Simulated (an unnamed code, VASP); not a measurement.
## GaP in two plane-wave programs

One calculation is typed for both programs; each brings its own data sets. How far apart do they land? The cell is taken from a series of runs on this material, whose earlier steps may have relaxed, scaled, displaced or heated it; both programs get it as it stands.

Calculated with the unnamed code; plane waves, with VASP 6.6.1 beside it; LDA, spin-orbit coupling.

### Step 1. The structure

It takes space group F-43m (No. 216, cubic). Conventional cell: a = 5.390 Å, b = 5.390 Å, c = 5.390 Å, α = 90.00°, β = 90.00°, γ = 90.00°. Nearest to Ga lie 4 P at 2.33 Å. P has 4 Ga at 2.33 Å nearest. Farther neighbours are not listed.

### Step 2. VASP: single point, LDA, spin-orbit coupling

With cell and atoms fixed, the geometry can't cause a difference; cores, projectors, grids and the points listed under the comparison can.

Lines of VASP's logs that name or quote its potential files are left out.

The input, INCAR:

```
SYSTEM = GaP
PREC = Accurate
ENCUT = 400
EDIFF = 1E-06
NELM = 200
ISMEAR = 0
SIGMA = 0.01
LREAL = Auto
ALGO = Normal
GGA = CA
LNONCOLLINEAR = .TRUE.
MAGMOM = 0 0 0 0 0 0 0 0 0 0 0 0 0 0 0 0 0 0 0 0 0 0 0 0 0 0 0 0 0 0 0 0 0 0 0 0 0 0 0 0 0 0 0 0 0 0 0 0 0 0 0 0 0 0 0 0 0 0 0 0 0 0 0 0 0 0 0 0 0 0 0 0 0 0 0 0 0 0 0 0 0 0 0 0 0 0 0 0 0 0 0 0 0 0 0 0
NBANDS = 356
GGA_COMPAT = .FALSE.
LASPH = .TRUE.
LSORBIT = .TRUE.
LORBIT = 11
LWAVE = .FALSE.
LCHARG = .FALSE.
ISIF = 2
EFERMI = MIDGAP
```

The input, POSCAR:

```
GaP
1.0
   -5.3897598443      5.3897598443     -5.3897598443
    5.3897598443      5.3897598443      5.3897598443
    5.3897598443     -5.3897598443     -5.3897598443
Ga P
16 16
Direct
    0.0000000000      0.0000000000      0.0000000000
    0.2500000000      0.5000000000      0.2500000000
    0.5000000000      0.0000000000      0.5000000000
    0.7500000000      0.5000000000      0.7500000000
    0.7500000000      0.2500000000      0.0000000000
    0.0000000000      0.7500000000      0.2500000000
    0.2500000000      0.2500000000      0.5000000000
    0.5000000000      0.7500000000      0.7500000000
    0.5000000000      0.5000000000      0.0000000000
    0.7500000000      0.0000000000      0.2500000000
    0.0000000000      0.5000000000      0.5000000000
    0.2500000000      0.0000000000      0.7500000000
    0.2500000000      0.7500000000      0.0000000000
    0.5000000000      0.2500000000      0.2500000000
    0.7500000000      0.7500000000      0.5000000000
    0.0000000000      0.2500000000      0.7500000000
    0.0000000000      0.2500000000      0.0000000000
    0.2500000000      0.7500000000      0.2500000000
    0.5000000000      0.2500000000      0.5000000000
    0.7500000000      0.7500000000      0.7500000000
    0.7500000000      0.5000000000      0.0000000000
    0.0000000000      0.0000000000      0.2500000000
    0.2500000000      0.5000000000      0.5000000000
    0.5000000000      0.0000000000      0.7500000000
    0.5000000000      0.7500000000      0.0000000000
    0.7500000000      0.2500000000      0.2500000000
    0.0000000000      0.7500000000      0.5000000000
    0.2500000000      0.2500000000      0.7500000000
    0.2500000000      0.0000000000      0.0000000000
    0.5000000000      0.5000000000      0.2500000000
    0.7500000000      0.0000000000      0.5000000000
    0.0000000000      0.5000000000      0.7500000000
```

The input, KPOINTS:

```
Automatic mesh
0
Gamma
4 4 4
0 0 0
```

PAW data sets: Ga_d and P (LDA family, release 64).

Command:

```sh
$ export OMP_NUM_THREADS=3
$ mpirun -np 1 vasp_ncl
```

Numbers of over 12 decimals in the logs are rounded to 6 here.

The log of the run:

```text
[banner, memory and clock lines left out]
running    1 mpi-ranks, on    1 nodes
[...]
Offloading initialized ...    1 GPUs detected
[...]
LDA part: xc-table for (Slater(with rela. corr.)+CA(PZ))
 , standard interpolation
 POSCAR, INCAR and KPOINTS ok, starting setup
[...]
entering main loop
       N       E                     dE             d eps       ncg     rms          rms(c)
DAV:   1     0.336285097372E+04    0.33629E+04   -0.95288E+04  7200   0.210E+03
DAV:   2     0.640298242580E+03   -0.27226E+04   -0.26257E+04  7176   0.589E+02
DAV:   3    -0.828282373939E+02   -0.72313E+03   -0.65770E+03  8712   0.211E+02
DAV:   4    -0.166850360829E+03   -0.84022E+02   -0.82009E+02  8920   0.696E+01
[...]
DAV:  14    -0.167372530379E+03   -0.52325E-05   -0.84140E-05  9744   0.246E-02    0.478E-03
DAV:  15    -0.167372530194E+03    0.18553E-06   -0.13242E-05  9464   0.176E-02    0.251E-03
DAV:  16    -0.167372529979E+03    0.21460E-06   -0.22802E-06  6280   0.791E-03
   1 F= -.16737253E+03 E0= -.16737253E+03  d E =0.000000E+00  mag=     0.0000    -0.0000    -0.0000
```

Parts of OUTCAR (step 2):

```text
  FREE ENERGIE OF THE ION-ELECTRON SYSTEM (eV)
  ---------------------------------------------------
  free  energy   TOTEN  =      -167.3725299789 eV

  energy  without entropy=     -167.3725299789  energy(sigma->0) =     -167.37252998

 magnetization (x)
# of ion       s       p       d       tot
------------------------------------------
    1       -0.000   0.000   0.000   0.000
    2       -0.000   0.000  -0.000   0.000
    3       -0.000   0.000  -0.000   0.000
    4       -0.000  -0.000  -0.000  -0.000
    5       -0.000   0.000  -0.000   0.000
    6        0.000  -0.000  -0.000  -0.000
    7       -0.000  -0.000  -0.000  -0.000
    8        0.000   0.000  -0.000   0.000
    9       -0.000  -0.000   0.000  -0.000
   10        0.000  -0.000  -0.000  -0.000
   11        0.000   0.000  -0.000   0.000
   12        0.000   0.000   0.000   0.000
   13       -0.000  -0.000  -0.000  -0.000
[...]
--------------------------------------------------
tot          0.000   0.000  -0.000   0.000

 magnetization (y)
# of ion       s       p       d       tot
------------------------------------------
    1        0.000   0.000   0.000   0.000
    2        0.000  -0.000   0.000  -0.000
    3        0.000   0.000   0.000   0.000
    4        0.000  -0.000  -0.000  -0.000
    5        0.000   0.000   0.000   0.000
    6        0.000  -0.000  -0.000  -0.000
    7        0.000  -0.000   0.000   0.000
    8        0.000  -0.000   0.000  -0.000
    9        0.000  -0.000   0.000  -0.000
   10       -0.000   0.000   0.000   0.000
   11        0.000  -0.000   0.000  -0.000
   12        0.000  -0.000   0.000  -0.000
   13        0.000   0.000   0.000   0.000
[...]
--------------------------------------------------
tot          0.000   0.000   0.000   0.000

 magnetization (z)
# of ion       s       p       d       tot
------------------------------------------
    1       -0.000   0.000   0.000   0.000
    2        0.000   0.000   0.000   0.000
    3        0.000  -0.000   0.000  -0.000
    4        0.000   0.000   0.000   0.000
    5       -0.000   0.000  -0.000   0.000
    6       -0.000  -0.000  -0.000  -0.000
    7       -0.000   0.000   0.000   0.000
    8       -0.000   0.000   0.000   0.000
    9       -0.000   0.000  -0.000   0.000
   10       -0.000   0.000   0.000   0.000
   11       -0.000   0.000   0.000   0.000
   12       -0.000   0.000  -0.000   0.000
   13       -0.000  -0.000   0.000  -0.000
[...]
--------------------------------------------------
tot          0.000  -0.000   0.000   0.000

[... 2 further parts left out ...]
[key lines of the parts left out:]
E-fermi :   5.5850
```

The run ends at a pressure of -0.03 GPa.

### Step 3. The unnamed code: single point, LDA, spin-orbit coupling

The unnamed code runs on its fully relativistic PAW (standard-fr) files.

The same cell, functional (in two slightly different forms) and mesh now go to the unnamed code, which takes its cutoff from its data sets.

The input, input.yaml:

```yaml
crystal:
  lattice:
    - [-5.3897598443, 5.3897598443, -5.3897598443]
    - [5.3897598443, 5.3897598443, 5.3897598443]
    - [5.3897598443, -5.3897598443, -5.3897598443]
  atoms:
    - { symbol: Ga, position: [0.0, 0.0, 0.0] }
    - { symbol: Ga, position: [0.25, 0.5, 0.25] }
    - { symbol: Ga, position: [0.5, 0.0, 0.5] }
    - { symbol: Ga, position: [0.75, 0.5, 0.75] }
    - { symbol: Ga, position: [0.75, 0.25, 0.0] }
    - { symbol: Ga, position: [0.0, 0.75, 0.25] }
    - { symbol: Ga, position: [0.25, 0.25, 0.5] }
    - { symbol: Ga, position: [0.5, 0.75, 0.75] }
    - { symbol: Ga, position: [0.5, 0.5, 0.0] }
    - { symbol: Ga, position: [0.75, 0.0, 0.25] }
    - { symbol: Ga, position: [0.0, 0.5, 0.5] }
    - { symbol: Ga, position: [0.25, 0.0, 0.75] }
    - { symbol: Ga, position: [0.25, 0.75, 0.0] }
    - { symbol: Ga, position: [0.5, 0.25, 0.25] }
    - { symbol: Ga, position: [0.75, 0.75, 0.5] }
    - { symbol: Ga, position: [0.0, 0.25, 0.75] }
    - { symbol: P, position: [0.0, 0.25, 0.0] }
    - { symbol: P, position: [0.25, 0.75, 0.25] }
    - { symbol: P, position: [0.5, 0.25, 0.5] }
    - { symbol: P, position: [0.75, 0.75, 0.75] }
    - { symbol: P, position: [0.75, 0.5, 0.0] }
    - { symbol: P, position: [0.0, 0.0, 0.25] }
    - { symbol: P, position: [0.25, 0.5, 0.5] }
    - { symbol: P, position: [0.5, 0.0, 0.75] }
    - { symbol: P, position: [0.5, 0.75, 0.0] }
    - { symbol: P, position: [0.75, 0.25, 0.25] }
    - { symbol: P, position: [0.0, 0.75, 0.5] }
    - { symbol: P, position: [0.25, 0.25, 0.75] }
    - { symbol: P, position: [0.25, 0.0, 0.0] }
    - { symbol: P, position: [0.5, 0.5, 0.25] }
    - { symbol: P, position: [0.75, 0.0, 0.5] }
    - { symbol: P, position: [0.0, 0.5, 0.75] }
kpoints:
  mp_grid: { grid: [4, 4, 4] }
  band_path:
    path:
      - [0.0, 0.0, 0.0]
      - [0.5, 0.0, 0.0]
      - [0.0, 0.5, 0.0]
      - [0.0, 0.0, 0.5]
      - [0.5, 0.5, 0.5]
    npoints: 1
hamiltonian:
  xc: lda
scf:
  occupations: { method: fixed }
  n_extra_bands: 28
magnetization:
  noncollinear: true
  spin_orbit: true
output:
  eigenvalues: true
  write_density: true
  write_potential: true
  elf: true
  volumetric_format: npy
```

Command:

```sh
$ dft run input.yaml --threads 3 --pin off --max-ram 92160MiB --backend cuda --devices 1 --max-vram 13GiB --events-out ev --progress --plain --runs-dir out
```

The log of the run:

```text
scf.n_extra_bands = 28 over 288 filled bands (N_el = 288.0): the run solves 316 bands
GPUs: using 1 of 1 available (devices: 1).
Engine: dft, x86_64-unknown-linux-gnu
Pseudopotentials: kind: paw_fr
Pseudopotential: Ga, paw_fr, valence charge 13, recommended cutoff 420 eV (normal), Ga.paw#standard-fr
Pseudopotential: P, paw_fr, valence charge 5, recommended cutoff 420 eV (normal), P.paw#standard-fr
Functional definition: SPW92
  exchange = slater_x
  correlation = pw_c
non-collinear run that drives no moment, with spin-orbit: no starting moment large enough to seed its density (crystal.atoms[].spin), no starting occupations that ask for one, no magnetisation constraint and no magnetic field, so the semilocal B_xc is pinned to zero
GPU FFT provider: cuFFT
GPU libraries: cuBLAS 13.8.2, cuFFT 12.4.0, cuSOLVER 12.3.4
Crystal: 32 atoms, lattice volume = 626.280 Å³
Basis set: ecut = 420 eV, 12215 PW (Γ)
Bands: 316, of which v1, the nominal top of the filled ones, is band 288 counted from 1 (287 counted from 0)
Symmetry: 384 space group operations + 384 with time reversal
Magnetic group: BNS 216.75 (UNI 1577), of the structure as read, at distance tolerance 8.6e-5 Å
k-points: 8 of 64 (time reversal used)
Projection manifold: j_resolved (fully-relativistic pseudo-atomic orbitals)
Non-local potential: Ga, projectors of the file, l = 0: 2, l = 1: 4, l = 2: 6, l = 3: 2
Non-local potential: P, projectors of the file, l = 0: 2, l = 1: 4, l = 2: 4
PAW form: soft (Blöchl's): semilocal exchange-correlation on the pseudo side does not see the compensation charge
PAW frozen core: Ga, regenerated for the run's functional, and the local potential with it (the file was generated under x = pbe(κ = 0.804, μ = 0.219515), c = pbe(β = 0.066725))
PAW frozen core: P, regenerated for the run's functional, and the local potential with it (the file was generated under x = pbe(κ = 0.804, μ = 0.219515), c = pbe(β = 0.066725))
PAW one-centre angular grid: Ga, 590 points (default); XC on 64 Gauss nodes
PAW one-centre angular grid: P, 110 points (default); XC on 64 Gauss nodes
Initial density: superposition of atomic densities (chi_scale 0.1, normalization cell, long waves kept (reshape's long-wave potential 0.00 eV rms))
Initial wavefunctions: pseudopotential atomic-orbital guess
GPU buffer pool allocated for 262144 grid points (all kernels)
GPU transforms: local potential and band sums: pruned to the plane-wave sphere, on 64×64×64
Functional: x = slater, c = lda
SCF iter   1: F=—  HF=-70945.012077 eV  |F-HF|=—  |Δ(HF+E_count)|=         —  Δρ=4.15e-2  dr2=1.04e1  dr2_m=0.00e0 (ungated)  ethr=3.10e-3  |M|=0.00e0 ∫|m|=0.00e0 μB  |m|>n=0.0e0 m-floor=0.0e0 τ_xc=0.0e0  β_m=0.30  ⟨swp⟩=5.5  Hψ=11968  notcnv=0  defer=171
preconditioner: auto → Resta (q_TF=auto, 2.397 Å⁻¹)  ε∞=4.7  [insulator: Δε(μ)=1.862 eV  Ē_g=13.013 eV  n_scr=140 (ndim 8)  ℏωp=25.2 eV  f_vac=0.000  ε∞_Penn≈4.7]
spin=Noncollinear: Resta preconditioning applied to the charge; magnetization (m_x, m_y, m_z) channels mix plain (no charge-response kernel on spin).
SCF iter   2: F=—  HF=-70943.228254 eV  |F-HF|=—  |Δ(HF+E_count)|=    1.78e0  Δρ=3.05e-2  dr2=5.38e0  dr2_m=0.00e0 (ungated)  ethr=3.10e-3  |M|=0.00e0 ∫|m|=0.00e0 μB  |m|>n=0.0e0 m-floor=0.0e0 τ_xc=0.0e0  β_m=0.65  ⟨swp⟩=1.1  Hψ=3076  notcnv=0  defer=166
SCF iter   3: F=—  HF=-70941.623649 eV  |F-HF|=—  |Δ(HF+E_count)|=    1.60e0  Δρ=5.05e-3  dr2=1.48e-1  dr2_m=0.00e0 (ungated)  ethr=1.87e-3  |M|=0.00e0 ∫|m|=0.00e0 μB  |m|>n=0.0e0 m-floor=0.0e0 τ_xc=0.0e0  β_m=0.61  ⟨swp⟩=2.1  Hψ=3432  notcnv=0  defer=172
SCF iter   4: F=—  HF=-70941.527937 eV  |F-HF|=—  |Δ(HF+E_count)|=   9.57e-2  Δρ=2.06e-3  dr2=3.78e-2  dr2_m=0.00e0 (ungated)  ethr=5.15e-5  |M|=0.00e0 ∫|m|=0.00e0 μB  |m|>n=0.0e0 m-floor=0.0e0 τ_xc=0.0e0  β_m=0.63  ⟨swp⟩=3.0  Hψ=4767  notcnv=0  defer=177
SCF iter   5: F=—  HF=-70941.523098 eV  |F-HF|=—  |Δ(HF+E_count)|=   4.84e-3  Δρ=8.12e-4  dr2=4.31e-3  dr2_m=0.00e0 (ungated)  ethr=1.31e-5  |M|=0.00e0 ∫|m|=0.00e0 μB  |m|>n=0.0e0 m-floor=0.0e0 τ_xc=0.0e0  β_m=0.82  ⟨swp⟩=2.1  Hψ=4638  notcnv=0  defer=182
SCF iter   6: F=—  HF=-70941.524249 eV  |F-HF|=—  |Δ(HF+E_count)|=   1.15e-3  Δρ=1.13e-4  dr2=5.32e-5  dr2_m=0.00e0 (ungated)  ethr=1.50e-6  |M|=0.00e0 ∫|m|=0.00e0 μB  |m|>n=0.0e0 m-floor=0.0e0 τ_xc=0.0e0  β_m=0.91  ⟨swp⟩=3.0  Hψ=4710  notcnv=0  defer=182
SCF iter   7: F=—  HF=-70941.524403 eV  |F-HF|=—  |Δ(HF+E_count)|=   1.53e-4  Δρ=1.29e-5  dr2=8.04e-7  dr2_m=0.00e0 (ungated)  ethr=1.85e-8  |M|=0.00e0 ∫|m|=0.00e0 μB  |m|>n=0.0e0 m-floor=0.0e0 τ_xc=0.0e0  β_m=0.93  ⟨swp⟩=2.0  Hψ=3252  notcnv=0  defer=176
SCF iter   8: F=-70941.524403 eV  HF=-70941.524403 eV  |F-HF|=2.25e-8  |Δ(HF+E_count)|=   8.11e-7  Δρ=3.25e-6  dr2=4.46e-8  dr2_m=0.00e0 (ungated)  ethr=3.47e-11  |M|=0.00e0 ∫|m|=0.00e0 μB  |m|>n=0.0e0 m-floor=0.0e0 τ_xc=0.0e0  ⟨swp⟩=13.4  Hψ=11528  notcnv=0
SCF 1 converged in 8 iterations: F = -70941.524403 eV  dr2 = 4.46e-8
[...]
k-point 2: bands = [... 284 lower, 6.9838, 6.9838, 6.9886, 6.9886, 9.2774, 9.2774, 9.2832, 9.2832, ... 24 higher]
  k-point 7: bands = [... 284 lower, 6.1275, 6.1275, 6.1275, 6.1275, 8.8759, 8.8759, 8.8759, 8.8759, ... 24 higher]
```

It took 11 s on 1 × NVIDIA H100 80GB HBM3 (shared by up to 6 runs) with 3 threads of AMD EPYC 7R13 (Zen 3), shared host; peak memory 2.7 GiB.

The column dr2 measures how far the density is from self-consistency, as an energy; F and HF (Harris–Foulkes) agree once it is small.

### Step 4. Differences

Known differences besides the potentials themselves: spin-orbit coupling enters by fully relativistic files in the unnamed code and inside the spheres in VASP; the two LDA forms differ slightly; fixed occupations in the unnamed code, narrow Gaussian smearing in VASP; the cutoff is 420 eV in the unnamed code and 400 eV in VASP (PREC = Accurate, projectors in real space); VASP's log shows a relativistic correction to its local exchange, the unnamed code's none. Total energies have different zeros and are not compared.

The two programs side by side:

```
              quantity  unnamed  VASP  difference
gap on the k mesh (eV)   1.401  1.400      +0.001
```

A gap on the mesh is an upper bound, since the band edges may lie between its points.

### Step 5. Summary of results

| Item | Value |
| --- | --- |
| difference in gap on the k mesh (single point, LDA, spin-orbit coupling) | 9.3e-4 eV |

The difference in gap on the k mesh is 9.3e-4 eV (single point, LDA, spin-orbit coupling), within the 0.08 eV picked in this series as the mark of a large difference. How closely two codes agree says nothing of how well the functional describes the real material.

[Lines on the potential files, build, host, timing and source positions are cut from VASP's logs without a mark.]

[Logs are printed without paths, hosts, clocks, repeated set-up lines and the standing remarks that a program may print on its own settings, such as how far it seeks lower states.]

[Hosts, paths, dates, database ids (printed as entryN), source tags and the programs' standing remarks are cut or masked in the printed files.]

[VASP runs that did not converge can be left out without a line of their own.]
